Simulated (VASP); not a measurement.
# Ta3W (Pm-3n) in VASP: further runs, part 2 of 2

VASP 6.6.1. The steps go on from the part before.

### 3 Relaxation of cell and atoms, PBE

This run uses another cell than the first one, of 17.77 Å³/atom, 0.986 times its volume.

File INCAR:

```
  PREC = Accurate
  ENCUT = 500
  EDIFF = 1E-7
  ISMEAR = 0
  SIGMA = 0.1
  LREAL = False
  LASPH = True
  NELM = 120
  ALGO = Normal
  ISIF = 3
  LWAVE = False
  LCHARG = False
  GGA = PE
  IBRION = 2
  NSW = 100
  EDIFFG = -0.01
  GGA_COMPAT = False
  NELMIN = 4
```

File KPOINTS:

```
regular mesh
0
Gamma
  8 8 8
```

File POSCAR:

```
Ta3W
1.0
    5.2190477639      0.0000000000      0.0000000000
    0.0000000000      5.2190477639      0.0000000000
    0.0000000000      0.0000000000      5.2190477639
Ta W
6 2
Direct
    0.0000000000      0.5000000000      0.2500000000
    0.0000000000      0.5000000000      0.7500000000
    0.2500000000      0.0000000000      0.5000000000
    0.7500000000      0.0000000000      0.5000000000
    0.5000000000      0.7500000000      0.0000000000
    0.5000000000      0.2500000000      0.0000000000
    0.0000000000      0.0000000000      0.0000000000
    0.5000000000      0.5000000000      0.5000000000
```

Potentials or basis: VASP PAW PBE potentials, release 64 (Ta_pv, W_sv).

Started as:

```bash
cat potpaw_PBE.64/Ta_pv/POTCAR potpaw_PBE.64/W_sv/POTCAR > POTCAR
mpirun -np 1 vasp_std > vasp.out
```

OUTCAR:

```text
PREC = Accurate
   ENCUT = 500
   EDIFF = 1E-7
   ISMEAR = 0
   LREAL = False
   LASPH = True
   NELM = 120
   ISIF = 3
   GGA = PE
   IBRION = 2
   NSW = 100
   EDIFFG = -0.01
   NELMIN = 4

 ion  position               nearest neighbor table
   1  0.000  0.500  0.250-   2 2.61   2 2.61   8 2.92   7 2.92   7 2.92   8 2.92   4 3.20   5 3.20
                             3 3.20   4 3.20   6 3.20   5 3.20   6 3.20   3 3.20
   2  0.000  0.500  0.750-   1 2.61   1 2.61   8 2.92   7 2.92   7 2.92   8 2.92   4 3.20   5 3.20
                             3 3.20   4 3.20   6 3.20   5 3.20   6 3.20   3 3.20
   3  0.250  0.000  0.500-   4 2.61   4 2.61   8 2.92   7 2.92   8 2.92   7 2.92   1 3.20   5 3.20
                             6 3.20   5 3.20   1 3.20   2 3.20   6 3.20   2 3.20
   4  0.750  0.000  0.500-   3 2.61   3 2.61   8 2.92   7 2.92   8 2.92   7 2.92   1 3.20   5 3.20
[... 295 lines left out ...]
 Free energy of the ion-electron system (eV)
  ---------------------------------------------------
  ext. energy  EPLUGINS =         0.00000000
  ---------------------------------------------------
  free energy    TOTEN  =       -96.66428218 eV

  energy without entropy =      -96.61408997  energy(sigma->0) =      -96.63918608

 E-fermi :   6.3878     XC(G=0): -12.6818

 val. band max:        6.3834008797   @ k =   0.1250   0.1250   0.0000
 cond. band min:       6.4086262266   @ k =   0.2500   0.1250   0.0000
 fundamental gap:      0.0252253469
 Fermi energy:         6.3877655474

 k-point     1 :       0.0000    0.0000    0.0000
  band No.  band energies     occupation
      1     -66.8734      2.00000
      2     -66.8734      2.00000
      3     -31.1066      2.00000
      4     -31.1066      2.00000
      5     -31.1066      2.00000
      6     -31.0928      2.00000
[... 1405 lines left out ...]
     55       9.1059      0.00000
     56       9.5087      0.00000

 [... further k-points ...]
[... 5 lines left out ...]
  --------------------------------------------------------------------------------------
  -------------------------------------------------------------------------------------
  Total       -0.0368282     -0.0368282     -0.0368282      0.0000000      0.0000000      0.0000000
  in kB       -0.4090577     -0.4090577     -0.4090577      0.0000000      0.0000000      0.0000000
  external PRESSURE =      -0.4090577 kB  Pullay stress =       0.0000000 kB
[... 23 lines left out ...]
  FREE ENERGIE OF THE ION-ELECTRON SYSTEM (eV)
  ---------------------------------------------------
  free  energy   TOTEN  =       -96.6642821808 eV

  energy  without entropy=      -96.6140899699  energy(sigma->0) =      -96.63918608

 reached required accuracy - stopping structural energy minimisation
```

OSZICAR:

```text
N       E                     dE             d eps       ncg     rms          rms(c)
DAV:   1     0.106225090382E+04    0.10623E+04   -0.50764E+04  3936   0.177E+03
[... 35 lines left out ...]
DAV:   5    -0.966646666918E+02   -0.15530E-02   -0.20460E-02  4376   0.719E-01    0.234E-01
DAV:   6    -0.966643243749E+02    0.34232E-03   -0.34783E-03  4504   0.312E-01    0.775E-02
DAV:   7    -0.966642955202E+02    0.28855E-04   -0.46911E-04  5024   0.837E-02    0.518E-02
DAV:   8    -0.966642851493E+02    0.10371E-04   -0.13634E-04  4760   0.458E-02    0.133E-02
DAV:   9    -0.966642824334E+02    0.27160E-05   -0.11947E-05  4720   0.141E-02    0.360E-03
DAV:  10    -0.966642821358E+02    0.29763E-06   -0.50420E-07  3680   0.350E-03    0.104E-03
DAV:  11    -0.966642821808E+02   -0.45040E-07   -0.50839E-08  2552   0.114E-03
   3 F= -.96664282E+02 E0= -.96639186E+02  d E =-.206855E-01
```

CONTCAR:

```text
Ta3W
   1.00000000000000
     5.2444789733790396   -0.0000000000000000    0.0000000000000000
    -0.0000000000000000    5.2444789733790396    0.0000000000000000
    -0.0000000000000000   -0.0000000000000000    5.2444789733790396
  Ta              W
     6     2
Direct
     0.0000000000000000    0.5000000000000000    0.2500000000000000
     0.0000000000000000    0.5000000000000000    0.7500000000000000
     0.2500000000000000    0.0000000000000000    0.5000000000000000
     0.7500000000000000    0.0000000000000000    0.5000000000000000
     0.5000000000000000    0.7500000000000000    0.0000000000000000
     0.5000000000000000    0.2500000000000000    0.0000000000000000
     0.0000000000000000    0.0000000000000000    0.0000000000000000
     0.5000000000000000    0.5000000000000000    0.5000000000000000

  0.00000000E+00  0.00000000E+00  0.00000000E+00
  0.00000000E+00  0.00000000E+00  0.00000000E+00
  0.00000000E+00  0.00000000E+00  0.00000000E+00
  0.00000000E+00  0.00000000E+00  0.00000000E+00
  0.00000000E+00  0.00000000E+00  0.00000000E+00
  0.00000000E+00  0.00000000E+00  0.00000000E+00
  0.00000000E+00  0.00000000E+00  0.00000000E+00
  0.00000000E+00  0.00000000E+00  0.00000000E+00
```

Run time: 7.6 min. Hardware: 1 thread of AMD EPYC 9R45 (Zen 5), shared host; peak memory 0.34 GiB.

What came out:

| Quantity | Value |
| --- | --- |
| Free energy | -96.6643 eV |
| Relaxed volume | 18.03 Å³/atom |
| Relaxed cell | a = 5.244 Å, b = 5.244 Å, c = 5.244 Å, α = 90.00°, β = 90.00°, γ = 90.00° |
| Space group after relaxing (to 0.05 Å) | Pm-3n (No. 223) |
| Energy gained by relaxing | 2.6 meV/atom |
| Ionic steps | 3 |
| Pressure after relaxing | 0.0 GPa |
| Band gap on the k mesh | zero (band 47 reaches 6.59 eV, above the bottom of band 48 at 6.22 eV) |

The path:
| step | energy change (eV) | largest force (eV/Å) | pressure (GPa) | volume (Å³) |
| --- | --- | --- | --- | --- |
| 1 | 0.0000 | 0.0000 | 3.26 | 142.16 |
| 2 | 0.1157 | 0.0000 | -7.68 | 149.73 |
| 3 | -0.0207 | 0.0000 | -0.04 | 144.25 |

Final structure:
```
CELL_PARAMETERS angstrom
5.24448 0.00000 0.00000
0.00000 5.24448 0.00000
0.00000 0.00000 5.24448
ATOMIC_POSITIONS crystal
Ta 0.00000 0.50000 0.25000
Ta 0.00000 0.50000 0.75000
Ta 0.25000 0.00000 0.50000
Ta 0.75000 0.00000 0.50000
Ta 0.50000 0.75000 0.00000
Ta 0.50000 0.25000 0.00000
W 0.00000 0.00000 0.00000
W 0.50000 0.50000 0.50000
```

Caveat: spin-orbit coupling is left out, which moves the levels of the heavy elements.
